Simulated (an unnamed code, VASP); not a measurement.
# HC6 (zigzag C ribbon N=6 H edges): VASP beside the unnamed code

Aim: how closely do two programs agree when they are given the same cell, functional and k mesh? Of the first pair: The structure shown is the start of the unnamed-code relaxation below; VASP solves that cell, so the two are compared at the walk's first step.

Calculated with the unnamed code; plane waves, with VASP 6.6.1 beside it; PBE.

## Step 1: Set-up

The cell holds 14 atoms: 2 H and 12 C. Its edges and angles: a = 20.500 Å, b = 7.000 Å, c = 2.460 Å, α = 90.0°, β = 90.0°, γ = 90.0°. Vacuum lies along a and b. The structure's axis is c.

## Step 2: unnamed code: relaxation, PBE

The unnamed code runs on its default PAW (the set named soft_2) files.

The two programs are compared at the cell with which this relaxation starts, whose forces are those of its first step.

input.yaml

```yaml
crystal:
  lattice:
    - [20.5, 0.0, 0.0]
    - [0.0, 7.0, 0.0]
    - [0.0, 0.0, 2.4595121467]
  atoms:
    - { symbol: H, position: [0.170731707, 0.5, 0.0] }
    - { symbol: C, position: [0.222926829, 0.5, 0.0], spin: 0.5 }
    - { symbol: C, position: [0.361463415, 0.5, 0.0] }
    - { symbol: C, position: [0.430731707, 0.5, 0.0] }
    - { symbol: C, position: [0.569268293, 0.5, 0.0] }
    - { symbol: C, position: [0.638536585, 0.5, 0.0] }
    - { symbol: C, position: [0.777073171, 0.5, 0.0], spin: 0.5 }
    - { symbol: H, position: [0.829268293, 0.5, 0.0] }
    - { symbol: C, position: [0.257560976, 0.5, 0.5] }
    - { symbol: C, position: [0.326829268, 0.5, 0.5] }
    - { symbol: C, position: [0.465365854, 0.5, 0.5] }
    - { symbol: C, position: [0.534634146, 0.5, 0.5] }
    - { symbol: C, position: [0.673170732, 0.5, 0.5] }
    - { symbol: C, position: [0.742439024, 0.5, 0.5] }
magnetization:
  spin_polarized: true
kpoints:
  mp_grid: { grid: [1, 1, 33] }
scf:
  occupations: { method: fermi_dirac, width: 0.05 }
hamiltonian:
  xc: pbe
relax:
  cell: { fix: [a, b, alpha, beta, gamma] }
  max_steps: 60
```

Run with:

```
dft run input.yaml --threads 4 --pin off --max-ram 16384MiB --backend cpu --events-out ev --progress --plain --runs-dir out
```

Numbers of over 12 decimals in the logs are rounded to 6 here.

Log:

```text
Engine: dft, aarch64-unknown-linux-gnu
Pseudopotentials: kind: paw
Pseudopotential: H, paw, valence charge 1, recommended cutoff 420 eV (normal), H.paw
Pseudopotential: C, paw, valence charge 4, recommended cutoff 420 eV (normal), C.paw
Functional definition: PBE
  parameter kappa = 0.804
  parameter beta = 0.066725
  exchange = pbe_x(kappa = kappa, mu = beta*pi^2/3)
  correlation = pbe_c(beta = beta)
Crystal: 14 atoms, lattice volume = 352.940 Å³
Basis set: ecut = 420 eV, 6879 PW (Γ), exchange–correlation on 288×96×36 points (8 copies of the dense FFT grid, shifted against one another)
Bands: 40, of which v1, the nominal top of the filled ones, is band 25 counted from 1 (24 counted from 0)
Symmetry: 8 space group operations
Space group: Pmmm (ITA 47), of the structure as read, at distance tolerance 7.1e-5 Å
Magnetic group: BNS 47.249 (UNI 347), of the structure as read, at distance tolerance 7.1e-5 Å
k-points: 17 of 33
Non-local potential: H, projectors of the file, l = 0: 2, l = 1: 1
Non-local potential: C, projectors of the file, l = 0: 2, l = 1: 2, l = 2: 1
PAW form: soft (Blöchl's): semilocal exchange-correlation on the pseudo side does not see the compensation charge
PAW one-centre angular grid: H, 110 points (default); XC on 64 Gauss nodes
PAW one-centre angular grid: C, 110 points (default); XC on 64 Gauss nodes
Initial density: superposition of atomic densities (neutral atoms: chi_scale 0, normalization atom)
Starting moments: Σ|m| = 1 μB on 2 of 14 sites
Initial wavefunctions: pseudopotential atomic-orbital guess
Functional: x = pbe(κ = 0.804, μ = 0.219515), c = pbe(β = 0.066725)
SCF iter   1: F=—  HF=-3050.575863 eV  |F-HF|=—  |Δ(HF+E_count)|=         —  Δρ=4.02e-2 (↑3.68e-2 ↓4.02e-2)  dr2=2.01e1  dr2_m=6.68e-2  M=0.467 μB ∫|m|=0.635 μB  β_m=0.30  ethr=3.10e-3  ⟨swp⟩=7.6  Hψ=7049  notcnv=0  defer=57
preconditioner: auto → Resta (q_TF=auto, 1.970 Å⁻¹)  ε∞=1.7  [insulator: Δε(μ)=0.191 eV  Ē_g=16.331 eV  σ=0.050 eV  W_gap=0.74  n_scr=44 (ndim 8)  ℏωp=14.0 eV  f_vac=0.552  D(μ)=0.44/eV (n_scr^D=2)  ε∞_Penn≈1.7  vacuum switching on, ρ_ref=1.9e-2 e/Å³]
spin=Collinear: Resta preconditioning applied to the charge; magnetization (m = ρ↑ − ρ↓) channel mixes plain (no charge-response kernel on spin).
SCF iter   2: F=—  HF=-3045.586260 eV  |F-HF|=—  |Δ(HF+E_count)|=    4.99e0  Δρ=2.61e-2 (↑2.37e-2 ↓2.61e-2)  dr2=7.99e0  dr2_m=3.55e-2  M=0.469 μB ∫|m|=0.644 μB  β_m=0.30  ethr=3.10e-3  ⟨swp⟩=2.9  Hψ=2873  notcnv=0  defer=257
SCF iter   3: F=—  HF=-3042.559319 eV  |F-HF|=—  |Δ(HF+E_count)|=    3.03e0  Δρ=5.94e-3 (↑5.94e-3 ↓5.48e-3)  dr2=2.12e-1  dr2_m=1.98e-2  M=0.470 μB ∫|m|=0.643 μB  β_m=0.30  ethr=3.10e-3  ⟨swp⟩=4.5  Hψ=3388  notcnv=0  defer=268
SCF iter   4: F=—  HF=-3042.531073 eV  |F-HF|=—  |Δ(HF+E_count)|=   2.82e-2  Δρ=2.65e-3 (↑2.23e-3 ↓2.65e-3)  dr2=2.76e-2  dr2_m=1.04e-2  M=0.474 μB ∫|m|=0.658 μB  β_m=0.30  ethr=4.23e-4  ⟨swp⟩=4.0  Hψ=2450  notcnv=0  defer=246
SCF iter   5: F=—  HF=-3042.535632 eV  |F-HF|=—  |Δ(HF+E_count)|=   4.56e-3  Δρ=1.63e-3 (↑1.50e-3 ↓1.63e-3)  dr2=4.82e-3  dr2_m=5.76e-3  M=0.475 μB ∫|m|=0.667 μB  β_m=0.30  ethr=5.53e-5  ⟨swp⟩=3.2  Hψ=2130  notcnv=0  defer=244
SCF iter   6: F=—  HF=-3042.539491 eV  |F-HF|=—  |Δ(HF+E_count)|=   3.86e-3  Δρ=1.14e-3 (↑1.07e-3 ↓1.14e-3)  dr2=1.73e-3  dr2_m=3.22e-3  M=0.476 μB ∫|m|=0.676 μB  β_m=0.30  ethr=9.64e-6  ⟨swp⟩=1.6  Hψ=1561  notcnv=0  defer=244
Mixer restart at iter 6: flushing history
spin-set hold released at iteration 6 (site moments contracting): the magnetisation degrees of freedom join the quasi-Newton model from the next iteration; the mixer history was flushed
SCF iter   7: F=—  HF=-3042.541405 eV  |F-HF|=—  |Δ(HF+E_count)|=   1.91e-3  Δρ=8.38e-4 (↑8.01e-4 ↓8.38e-4)  dr2=7.75e-4  dr2_m=1.81e-3  M=0.478 μB ∫|m|=0.685 μB  β_m=0.65  ethr=3.46e-6  ⟨swp⟩=2.3  Hψ=1814  notcnv=0  defer=244
SCF iter   8: F=—  HF=-3042.544384 eV  |F-HF|=—  |Δ(HF+E_count)|=   2.98e-3  Δρ=2.13e-4 (↑1.50e-4 ↓2.13e-4)  dr2=1.17e-3  dr2_m=6.94e-5  M=0.482 μB ∫|m|=0.715 μB  β_m=0.52  ethr=1.55e-6  ⟨swp⟩=2.2  Hψ=2106  notcnv=0  defer=244
SCF iter   9: F=—  HF=-3042.544244 eV  |F-HF|=—  |Δ(HF+E_count)|=   1.40e-4  Δρ=1.24e-4 (↑1.24e-4 ↓1.11e-4)  dr2=3.08e-5  dr2_m=4.29e-5  M=0.482 μB ∫|m|=0.719 μB  β_m=0.64  ethr=1.55e-6  ⟨swp⟩=2.2  Hψ=1514  notcnv=0  defer=244
[...]
spin=Collinear: Resta preconditioning applied to the charge; magnetization (m = ρ↑ − ρ↓) channel mixes plain (no charge-response kernel on spin).
[...]
iter 5 did not close the SCF: its close was put off for a magnetic moment that had not settled (scf_convergence_deferred on its scf_iter line)
SCF iter   5: F=-3042.606013 eV  HF=-3042.606013 eV  |F-HF|=3.40e-10  |Δ(HF+E_count)|=   2.59e-9  Δρ=9.42e-7 (↑9.42e-7 ↓9.38e-7)  dr2=7.15e-9  dr2_m=3.54e-10  M=0.475 μB ∫|m|=0.723 μB  β_m=0.56  ethr=3.05e-11  ⟨swp⟩=4.0  Hψ=3769  notcnv=0
SCF iter   6: F=-3042.606013 eV  HF=-3042.606013 eV  |F-HF|=5.68e-11  |Δ(HF+E_count)|=   1.50e-9  Δρ=4.01e-7 (↑3.51e-7 ↓4.01e-7)  dr2=1.04e-9  dr2_m=1.00e-10  M=0.475 μB ∫|m|=0.723 μB  ethr=1.43e-11  ⟨swp⟩=2.0  Hψ=3980  notcnv=0
[...]
preconditioner: auto → Resta (q_TF=auto, 1.969 Å⁻¹)  ε∞=2.0  [insulator: Δε(μ)=0.249 eV  Ē_g=14.219 eV  σ=0.050 eV  W_gap=0.85  n_scr=44 (ndim 8)  ℏωp=14.0 eV  f_vac=0.608  D(μ)=0.32/eV (n_scr^D=2)  ε∞_Penn≈2.0  vacuum switching on, ρ_ref=1.5e-2 e/Å³]
spin=Collinear: Resta preconditioning applied to the charge; magnetization (m = ρ↑ − ρ↓) channel mixes plain (no charge-response kernel on spin).
SCF iter   2: F=—  HF=-3042.606748 eV  |F-HF|=—  |Δ(HF+E_count)|=   1.59e-4  Δρ=5.20e-6 (↑5.18e-6 ↓5.20e-6)  dr2=2.08e-8  dr2_m=1.40e-10  M=0.475 μB ∫|m|=0.723 μB  β_m=0.54  ethr=9.54e-11  ⟨swp⟩=2.9  Hψ=2601  notcnv=0  defer=2
SCF iter   3: F=—  HF=-3042.606807 eV  |F-HF|=—  |Δ(HF+E_count)|=   5.93e-5  Δρ=1.27e-6 (↑1.27e-6 ↓1.27e-6)  dr2=4.24e-9  dr2_m=2.58e-11  M=0.475 μB ∫|m|=0.723 μB  β_m=0.52  ethr=4.16e-11  ⟨swp⟩=2.6  Hψ=2242  notcnv=0  defer=2
SCF iter   4: F=—  HF=-3042.606814 eV  |F-HF|=—  |Δ(HF+E_count)|=   6.42e-6  Δρ=3.01e-7 (↑2.88e-7 ↓3.01e-7)  dr2=1.05e-9  dr2_m=1.01e-11  M=0.475 μB ∫|m|=0.723 μB  β_m=0.46  ethr=8.48e-12  ⟨swp⟩=2.7  Hψ=2374  notcnv=0  defer=2
SCF iter   5: F=—  HF=-3042.606814 eV  |F-HF|=—  |Δ(HF+E_count)|=   4.23e-8  Δρ=1.86e-7 (↑1.86e-7 ↓1.79e-7)  dr2=3.15e-10  dr2_m=6.21e-12  M=0.475 μB ∫|m|=0.723 μB  β_m=0.69  ethr=2.10e-12  ⟨swp⟩=2.1  Hψ=1683  notcnv=0  defer=2
SCF iter   6: F=-3042.606814 eV  HF=-3042.606814 eV  |F-HF|=1.16e-9  |Δ(HF+E_count)|=   1.44e-8  Δρ=6.25e-8 (↑4.43e-8 ↓6.25e-8)  dr2=4.63e-11  dr2_m=1.87e-12  M=0.475 μB ∫|m|=0.723 μB  ethr=1.00e-12  ⟨swp⟩=4.1  Hψ=3875  notcnv=0
SCF 6 converged in 6 iterations: F = -3042.606814 eV  dr2 = 4.63e-11
relax step   6: F+E_penalty+E_count = -3042.60681366 eV  Δ(F+E_penalty+E_count) = -8.004e-4 eV  max|allowed force component| = 2.361e-3 eV/Å  Δτ_max = 0.0000 Å  P = +0.033 GPa  Ω = 353.551 Å³  fix = [a, b, alpha, beta, gamma]  reactions: a -0.002, b +0.119 GPa  stress off target by 1.76e-2 GPa on what of the cell is left free  SCF on the basis re-selected at this cell (its energy is not comparable with the rows above)  (6 SCF iters)
basis re-selected at this cell: Δ(F+E_penalty+E_count) = -8.004e-4 eV, ΔP = +0.002 GPa vs the last step (what re-selecting the basis moved, of the pressure what is left beyond the Pulay correction that the steps carried, after the strain that the cell walked since its last selection, with what the two solves' SCF thresholds leave and, on support functions, any second-order correction that the steps lacked; it is no m [...]
SCF converged after 6 iterations
Magnetization: 0.4748 μB (25.2374 up, 24.7626 down)
Absolute magnetization: 0.7227 μB (∫|ρ↑−ρ↓|, with the PAW one-centre terms)
Spin contamination: 0.0086 ħ² per cell (⟨S²⟩ above its minimum at these occupations)
Per-site moments (μB) at R_I (Å): [(-0.00197555, 0.450478), (0.051457, 0.450478), (-0.00861159, 0.585828), (0.00452301, 0.586378), (0.00452301, 0.586378), (-0.00861159, 0.585828), (0.051457, 0.450478), (-0.00197555, 0.450478), (-0.020781, 0.580716), (0.022600, 0.585828), (-0.00216789, 0.586378), (-0.00216789, 0.586378), (0.022600, 0.585828), (-0.020781, 0.580716)]
Free energy (F): -3042.606814 eV
Harris-Foulkes:  -3042.606814 eV  (|F-HF|=1.16e-9)
Internal energy: -3042.603260 eV  (E = F + TS)
E sigma→0 (E₀):  -3042.605037 eV
Entropy (-TS):   -0.003554 eV (-0.254 meV/atom)
Fermi energy:    -0.591729 eV
--- Per-component energies (eV) ---
  E_band       = -474.889749
  E_kinetic    = 1115.562127
  E_local      = -10837.797802  (includes V_loc(G=0)·N_el)
  E_nonlocal   = 331.059770
  E_hartree    = 4866.855597
  E_xc         = -592.765733
  E_vxc        = -734.525200  (∫ρ·V_xc dr)
  E_paw        = -1193.141532  (= ΣΔE_a)
  E_vpaw       = -82.897119  (= ΣTr[D̂ρ^β])
  E_aug_tail   = -0.002658  (compensation charges beyond the density's cutoff)
  E_ewald      = 3267.626970
  E_smearing   = -0.003554  (= −TS)
  E_closure    = -0.000000  (closes the sum)
  Σ components = -3042.606814   (vs F -3042.606814, Δ=0.00e0)
--- Forces (eV/Å), atoms counted from 1 ---
  atom   1  H     -0.00158357     0.00000000     0.00000000
  atom   2  C      0.00189640    -0.00000000    -0.00000000
  atom   3  C     -0.00236119     0.00000000     0.00000000
  atom   4  C      0.00080908    -0.00000000    -0.00000000
  atom   5  C     -0.00080908     0.00000000     0.00000000
  atom   6  C      0.00236119    -0.00000000    -0.00000000
  atom   7  C     -0.00189640     0.00000000     0.00000000
  atom   8  H      0.00158357    -0.00000000    -0.00000000
  atom   9  C      0.00168642    -0.00000000    -0.00000000
  atom  10  C     -0.00064550     0.00000000     0.00000000
  atom  11  C     -0.00122307     0.00000000     0.00000000
  atom  12  C      0.00122307    -0.00000000    -0.00000000
  atom  13  C      0.00064550    -0.00000000    -0.00000000
  atom  14  C     -0.00168642     0.00000000     0.00000000
  max |Σ_I F_I| component: 6.51e-19 eV/Å
--- Stress (GPa, compression-positive) ---
       -0.001745       0.000000       0.000000
        0.000000       0.118986       0.000000
        0.000000       0.000000      -0.017602
  P = ⅓ Tr σ = 0.0332 GPa (0.332 kbar)
--- Relaxed structure (5 steps of the walk, 5 accepted, 1 SCFs on fresh bases) ---
  F+E_penalty+E_count = -3042.60681366 eV   max|allowed force component| = 2.361e-3 eV/Å   (the final SCF, on the basis selected at the relaxed cell)
  cell:  # Å, volume = 353.5512 Å³
    - [20.5, 0, 0]
    - [0, 7.0, 0]
    - [0, 0, 2.463771]
  atoms:
    - { symbol: H, position: [0.169321, 0.500000, 0] }
    - { symbol: C, position: [0.222593, 0.500000, 0] }
    - { symbol: C, position: [0.360701, 0.500000, 0.0] }
    - { symbol: C, position: [0.430527, 0.500000, 0] }
    - { symbol: C, position: [0.569473, 0.500000, 0] }
    - { symbol: C, position: [0.639299, 0.500000, 0] }
    - { symbol: C, position: [0.777407, 0.500000, 0.0] }
    - { symbol: H, position: [0.830679, 0.500000, 0] }
    - { symbol: C, position: [0.255833, 0.500000, 0.5] }
    - { symbol: C, position: [0.326229, 0.500000, 0.5] }
    - { symbol: C, position: [0.465130, 0.500000, 0.5] }
    - { symbol: C, position: [0.534870, 0.500000, 0.5] }
    - { symbol: C, position: [0.673771, 0.500000, 0.5] }
    - { symbol: C, position: [0.744167, 0.500000, 0.5] }
```

The job ended after 52 s (4 threads of Arm Neoverse V1, shared host; peak memory 0.97 GiB).

(Part 1 of 2 ends here.)

[Lines on the potential files, build, host, timing and source positions are cut from VASP's logs without a mark.]

[Logs are printed without paths, hosts, clocks, repeated set-up lines and the standing remarks that a program may print on its own settings, such as how far it seeks lower states.]

[Hosts, paths, dates, database ids (printed as entryN), source tags and the programs' standing remarks are cut or masked in the printed files.]

[VASP runs that did not converge can be left out without a line of their own.]
